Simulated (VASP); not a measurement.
# CaAu2 (P4/mmm) in VASP: a series of runs

Runs on CaAu2. Level: PBE. Tasks: relaxation of cell and atoms, single point.

Everything below comes from runs of VASP 6.6.1. Logs are shortened: lines on timing, memory, paths and dates and some standing lists are left out, and cuts for length are marked.

## 1. The cell of the first run

It takes space group P4/mmm (No. 123, tetragonal). Conventional cell: a = 3.833 Å, b = 3.833 Å, c = 5.542 Å, α = 90.00°, β = 90.00°, γ = 90.00°. Within 3.9 Å of Ca (site symmetry 4/mmm) lie 10 Au at 2.77 to 3.88 Å and 4 Ca at 3.83 Å. Within 3.6 Å of Au (site symmetry 4/mmm) lie 4 Au at 2.71 Å. Within 3.6 Å of Au (site symmetry 4/mmm) lie 4 Au at 2.71 Å and 2 Ca at 2.77 Å.

The cell was built from a structure type or drawn by symmetry, and may not be a known phase.

## 2. Relaxation of cell and atoms, PBE

Input file INCAR:

```
ALGO = Normal
EDIFF = 1E-6
EDIFFG = -0.01
ENCUT = 600
GGA = PE
IBRION = 2
ISIF = 3
ISMEAR = 0
LASPH = True
LCHARG = False
LREAL = False
LWAVE = False
NELM = 100
NSW = 100
PREC = Accurate
SIGMA = 0.1
```

Input file KPOINTS:

```
k-points
0
Gamma
  12 12 8
```

Input file POSCAR:

```
CaAu2
1.0
    3.8327262726      0.0000000000      0.0000000000
    0.0000000000      3.8327262726      0.0000000000
    0.0000000000      0.0000000000      5.5420624989
Ca Au
1 2
Direct
    0.0000000000      0.0000000000      0.0000000000
    0.5000000000      0.5000000000      0.5000000000
    0.0000000000      0.0000000000      0.5000000000
```

Potentials or basis: VASP PAW PBE potentials, release 64 (Ca_sv, Au).

The run is started by

```bash
> cat potpaw_PBE.64/Ca_sv/POTCAR potpaw_PBE.64/Au/POTCAR > POTCAR
> mpirun -np 1 vasp_std > vasp.out
```

OUTCAR:

```text
EDIFF = 1E-6
   EDIFFG = -0.01
   ENCUT = 600
   GGA = PE
   IBRION = 2
   ISIF = 3
   ISMEAR = 0
   LASPH = True
   LREAL = False
   NELM = 100
   NSW = 100
   PREC = Accurate

 ion  position               nearest neighbor table
   1  0.000  0.000  0.000-   3 2.77   3 2.77
   2  0.500  0.500  0.500-   3 2.71   3 2.71   3 2.71   3 2.71
   3  0.000  0.000  0.500-   2 2.71   2 2.71   2 2.71   2 2.71   1 2.77   1 2.77

  LATTYP: Found a simple tetragonal cell.
 ALAT       =     3.8327262726
 C/A-ratio  =     1.4459844259

  Lattice vectors:

 A1 = (   3.8327262726,   0.0000000000,   0.0000000000)
 A2 = (   0.0000000000,   3.8327262726,   0.0000000000)
 A3 = (   0.0000000000,   0.0000000000,   5.5420624989)

Analysis of symmetry for initial positions (statically):
=====================================================================
 Subroutine PRICEL returns:
 Original cell was already a primitive cell.

 Routine SETGRP: Setting up the symmetry group for a
 simple tetragonal supercell.

 Subroutine GETGRP returns: Found 16 space group operations
 (whereof 16 operations were pure point group operations)
 out of a pool of 16 trial point group operations.

The static configuration has the point symmetry D_4h.

Analysis of symmetry for dynamics (positions and initial velocities):
=====================================================================
 Subroutine PRICEL returns:
 Original cell was already a primitive cell.

 Routine SETGRP: Setting up the symmetry group for a
 simple tetragonal supercell.

 Subroutine GETGRP returns: Found 16 space group operations
 (whereof 16 operations were pure point group operations)
 out of a pool of 16 trial point group operations.

The dynamic configuration has the point symmetry D_4h.

 Subroutine INISYM returns: Found 16 space group operations
 (whereof 16 operations are pure point group operations),
 and found     1 'primitive' translations

----------------------------------------------------------------------------------------

                                     Primitive cell

  volume of cell :      81.4117

  direct lattice vectors                    reciprocal lattice vectors
     3.832726273  0.000000000  0.000000000     0.260910884  0.000000000  0.000000000
     0.000000000  3.832726273  0.000000000     0.000000000  0.260910884  0.000000000
     0.000000000  0.000000000  5.542062499     0.000000000  0.000000000  0.180438239

  length of vectors
     3.832726273  3.832726273  5.542062499     0.260910884  0.260910884  0.180438239

  position of ions in fractional coordinates (direct lattice)
     0.000000000  0.000000000  0.000000000
     0.500000000  0.500000000  0.500000000
     0.000000000  0.000000000  0.500000000

  ion indices of the primitive-cell ions
   primitive index   ion index
                 1           1
                 2           2
                 3           3

----------------------------------------------------------------------------------------

 KPOINTS: k-points

Automatic generation of k-mesh.
 Grid dimensions read from file:
 generate k-points for:   12   12    8

 Generating k-lattice:

  Cartesian coordinates                     Fractional coordinates (reciprocal lattice)
     0.021742574  0.000000000  0.000000000     0.083333333  0.000000000  0.000000000
     0.000000000  0.021742574  0.000000000     0.000000000  0.083333333  0.000000000
     0.000000000  0.000000000  0.022554780     0.000000000  0.000000000  0.125000000

  Length of vectors
     0.021742574  0.021742574  0.022554780

  Shift w.r.t. Gamma in fractional coordinates (k-lattice)
     0.000000000  0.000000000  0.000000000

 Subroutine IBZKPT returns following result:
 ===========================================

 Found    140 irreducible k-points:

 Following reciprocal coordinates:
            Coordinates               Weight
  0.000000  0.000000  0.000000      1.000000
  0.083333  0.000000  0.000000      4.000000
  0.166667  0.000000  0.000000      4.000000
  0.250000  0.000000  0.000000      4.000000
  0.333333  0.000000  0.000000      4.000000
  0.416667  0.000000  0.000000      4.000000
[... 16 lines left out ...]
  0.333333  0.333333  0.000000      4.000000
  0.416667  0.333333  0.000000      8.000000
 [... further k-points ...]
   k-points           NKPTS =    140   k-points in BZ     NKDIM =    140   number of bands    NBANDS=     20
   number of dos      NEDOS =    301   number of ions     NIONS =      3
   total plane-waves  NPLWV =  49152
   dimension x,y,z NGX =    32 NGY =   32 NGZ =   48
   dimension x,y,z NGXF=    64 NGYF=   64 NGZF=   96
   ions per type =               1   2
   NGX,Y,Z   is equivalent  to a cutoff of  13.88, 13.88, 14.40 a.u.
   NGXF,Y,Z  is equivalent  to a cutoff of  27.76, 27.76, 28.80 a.u.
 SYSTEM =  unknown system
   PREC   = accura    normal or accurate (medium, high low for compatibility)
   ISTART =      0    job   : 0-new  1-cont  2-samecut
   ICHARG =      2    charge: 1-file 2-atom 10-const
   ISPIN  =      1    spin polarized calculation?
   LNONCOLLINEAR =      F non collinear calculations
   LSORBIT =      F    spin-orbit coupling
   LASPH  =      T    aspherical Exc in radial PAW
   ENCUT  =  600.0 eV  44.10 Ry    6.64 a.u.   7.65  7.65 11.07*2*pi/ulx,y,z
   NELM   =    100;   NELMIN=  2; NELMDL= -5     # of ELM steps
   EDIFF  = 0.1E-05   stopping-criterion for ELM
   LREAL  =      F    real-space projection
   EDIFFG = -.1E-01   stopping-criterion for IOM
   NSW    =    100    number of steps for IOM
   IBRION =      2    ionic relax: 0-MD 1-quasi-New 2-CG
   NFREE  =      1    steps in history (QN), initial steepest desc. (CG)
   ISIF   =      3    stress and relaxation
   ISYM   =      2    0-nonsym 1-usesym 2-fastsym
   POTIM  = 0.5000    time-step for ionic-motion
   TEBEG  =    0.0;   TEEND  =   0.0 temperature during run
   PSTRESS=    0.0 pullay stress
   NELECT =      32.0000    total number of electrons
   NUPDOWN=      -1.0000    fix difference up-down
   EMIN   =  10.00;   EMAX   =-10.00  energy-range for DOS
   EFERMI =   0.00;   METHOD = LEGACY
   ISMEAR =     0;   SIGMA  =   0.10  broadening in eV -4-tet -1-fermi 0-gaus
   EFERMI_NEDOS =   21; number of points for ismear=-14 and -15
   IALGO  =     38    algorithm
   IMIX   =      4    mixing-type and parameters
     AMIX     =   0.40;   BMIX     =  1.00
     AMIX_MAG =   1.60;   BMIX_MAG =  1.00
  volume/ion in A,a.u.               =      27.14       183.13
  Fermi-wavevector in a.u.,A,eV,Ry     =   1.199212  2.266181 19.566653  1.438108
  Thomas-Fermi vector in A             =   2.335080
   LORBIT       =      0    0 simple, 1 ext, 2 COOP (PROOUT), +10 PAW based schemes
   GGA     = PE    functional components
   LHFCALC =     F    Hartree Fock is set to
   AEXX    =    0.0000 exact exchange contribution
   IVDW    =     0    specifies the selected vdW correction
   LEPSILON=     F    determine dielectric tensor
   LRPA    =     F    only Hartree local field effects (RPA)
 conjugate gradient relaxation of ions
 non-spin polarized calculation
 Gauss-broadening in eV      SIGMA  =   0.10
  energy-cutoff  :      600.00
  volume of cell :       81.41
 maximum number of plane-waves:      2746
 NGX is ok and might be reduce to    32
   NGX = 15   NGY = 15   NGZ = 23

--------------------------------------- Ionic step        1  -------------------------------------------

 number of electron      32.0000004 magnetization

 Free energy of the ion-electron system (eV)
  ---------------------------------------------------
  ext. energy  EPLUGINS =         0.00000000
  ---------------------------------------------------
  free energy    TOTEN  =        -8.98335703 eV

  energy without entropy =       -8.97719610  energy(sigma->0) =       -8.98027657

------------------------ aborting loop because EDIFF is reached ----------------------------------------

  FORCE on cell =-STRESS in cart. coord.  units (eV):
  Direction    XX          YY          ZZ          XY          YZ          ZX
  --------------------------------------------------------------------------------------
  -------------------------------------------------------------------------------------
  Total        0.5344045      0.5344045     -0.6551053      0.0000000      0.0000000     -0.0000000
  in kB       10.5170443     10.5170443    -12.8924265      0.0000000      0.0000000     -0.0000000
  external PRESSURE =       2.7138873 kB  Pullay stress =       0.0000000 kB
[... 133 lines left out ...]
  energy  without entropy=       -8.9835092207  energy(sigma->0) =       -8.98643536

--------------------------------------- Ionic step        5  -------------------------------------------

 number of electron      32.0000005 magnetization

 Free energy of the ion-electron system (eV)
  ---------------------------------------------------
  ext. energy  EPLUGINS =         0.00000000
  ---------------------------------------------------
  free energy    TOTEN  =        -8.98937942 eV

  energy without entropy =       -8.98353560  energy(sigma->0) =       -8.98645751

 E-fermi :   4.6683     XC(G=0):  -9.5980

 val. band max:        4.6654003489   @ k =   0.2500   0.0000   0.0000
 cond. band min:       4.6757716313   @ k =   0.3333   0.1667   0.2500
 fundamental gap:      0.0103712824
 Fermi energy:         4.6682735176

 k-point     1 :       0.0000    0.0000    0.0000
  band No.  band energies     occupation
      1     -37.6235      2.00000
      2     -18.6063      2.00000
      3     -18.6063      2.00000
      4     -18.5848      2.00000
      5      -2.8285      2.00000
      6      -1.5083      2.00000
[... 12 lines left out ...]
     19       8.1911      0.00000
[... 513 lines left out ...]
      4     -18.5708      2.00000
      5      -1.3105      2.00000
      6      -0.7111      2.00000
[... 12 lines left out ...]
     19       6.9834      0.00000
     20       7.5297      0.00000

 [... further k-points ...]
[... 5 lines left out ...]
  --------------------------------------------------------------------------------------
  -------------------------------------------------------------------------------------
  Total       -0.0048734     -0.0048734      0.0136422      0.0000000      0.0000000     -0.0000000
  in kB       -0.0958194     -0.0958194      0.2682287      0.0000000      0.0000000     -0.0000000
  external PRESSURE =       0.0255300 kB  Pullay stress =       0.0000000 kB
[... 18 lines left out ...]
  FREE ENERGIE OF THE ION-ELECTRON SYSTEM (eV)
  ---------------------------------------------------
  free  energy   TOTEN  =        -8.9893794241 eV

  energy  without entropy=       -8.9835356039  energy(sigma->0) =       -8.98645751

 reached required accuracy - stopping structural energy minimisation
```

Wall time 13 min (1 thread of Intel Xeon Platinum 8375C at 2.90GHz (Ice Lake), shared host); peak memory 0.43 GiB.

Results:

| Property | Result |
| --- | --- |
| Free energy | -8.9894 eV |
| Relaxed volume | 27.16 Å³/atom |
| Relaxed cell | a = 3.853 Å, b = 3.853 Å, c = 5.488 Å, α = 90.00°, β = 90.00°, γ = 90.00° |
| Space group after relaxing (to 0.1 Å) | P4/mmm (No. 123) |
| Energy gained by relaxing | 2.0 meV/atom |
| Ionic steps | 5 |
| Pressure after relaxing | 0.0 GPa |
| Band gap on the k mesh | zero (bands 16 and 17 overlap by 1.89 eV) |

Step by step:
| step | energy change (eV) | largest force (eV/Å) | pressure (GPa) | volume (Å³) |
| --- | --- | --- | --- | --- |
| 1 | 0.0000 | 0.0000 | 0.27 | 81.41 |
| 2 | -0.0050 | 0.0000 | -0.37 | 81.94 |
| 3 | -0.0058 | 0.0000 | -0.22 | 81.80 |
| 4 | -0.0060 | 0.0000 | 0.04 | 81.41 |
| 5 | -0.0060 | 0.0000 | 0.00 | 81.49 |

Final structure:
```
Ca Au
1.0
     3.85332    0.00000    0.00000
     0.00000    3.85332    0.00000
     0.00000    0.00000    5.48806
Ca Au
1 2
Direct
  0.00000 0.00000 0.00000
  0.50000 0.50000 0.50000
  0.00000 0.00000 0.50000
```

Caveat: spin-orbit coupling is left out, which moves the levels of the heavy elements.

## 3. Single point, PBE

Input file INCAR:

```
SYSTEM = CaAu2
PREC = Accurate
ENCUT = 520
EDIFF = 1E-6
ISMEAR = 0
SIGMA = 0.1
LREAL = .FALSE.
LASPH = .TRUE.
NELM = 100
ALGO = Normal
ISIF = 2
LWAVE = .FALSE.
LCHARG = .FALSE.
GGA = PE
NBANDS = 23
```

Input file KPOINTS:

```
regular mesh
0
G
  4 4 4
  0 0 0
```

POSCAR is that of step 2.

Potentials or basis: VASP PAW PBE potentials, release 64 (Ca_sv, Au).

The run is started by

```bash
> cat potpaw_PBE.64/Ca_sv/POTCAR potpaw_PBE.64/Au/POTCAR > POTCAR
> mpirun -np 1 vasp_std > vasp.out
```

It took 36 s on 1 thread of Intel Xeon Platinum 8375C at 2.90GHz (Ice Lake), shared host; peak memory 0.19 GiB.

It converged, with:

| Item | Value |
| --- | --- |
| Free energy | -8.9957 eV |
| Pressure | 0.0 GPa |
| Band gap on the k mesh | zero (bands 16 and 17 overlap by 0.91 eV) |

Stress tensor (GPa, compression positive):
```
-0.20  0.00  0.00
 0.00 -0.20  0.00
 0.00  0.00  0.28
```

Levels at points of the mesh, in eV from the Fermi level:
| k point | band 13 | band 14 | band 15 | band 16 | band 17 | band 18 | band 19 | band 20 |
| --- | --- | --- | --- | --- | --- | --- | --- | --- |
| (0.00, 0.00, 0.00) | -2.96 | -2.06 | -0.88 | -0.27 | -0.08 | 1.24 | 3.43 | 3.43 |
| (0.50, 0.00, 0.00) | -3.81 | -3.63 | -3.34 | -2.96 | 0.78 | 1.66 | 2.61 | 3.05 |
| (0.50, 0.50, 0.00) | -2.76 | -2.76 | -0.42 | -0.42 | 0.55 | 1.38 | 2.61 | 2.61 |
| (0.00, 0.00, 0.50) | -2.95 | -2.95 | -2.06 | -0.88 | 1.07 | 1.12 | 2.22 | 2.22 |
| (0.50, 0.00, 0.50) | -3.67 | -3.65 | -3.09 | -2.88 | 0.25 | 0.41 | 1.57 | 2.70 |
| (0.50, 0.50, 0.50) | -2.76 | -2.76 | -0.71 | -0.71 | -0.04 | 1.13 | 1.97 | 2.08 |

Caveat: the k points lie up to 0.41 Å⁻¹ apart, too coarse for converged energies and pressures of a metal; spin-orbit coupling is left out, which moves the levels of the heavy elements.
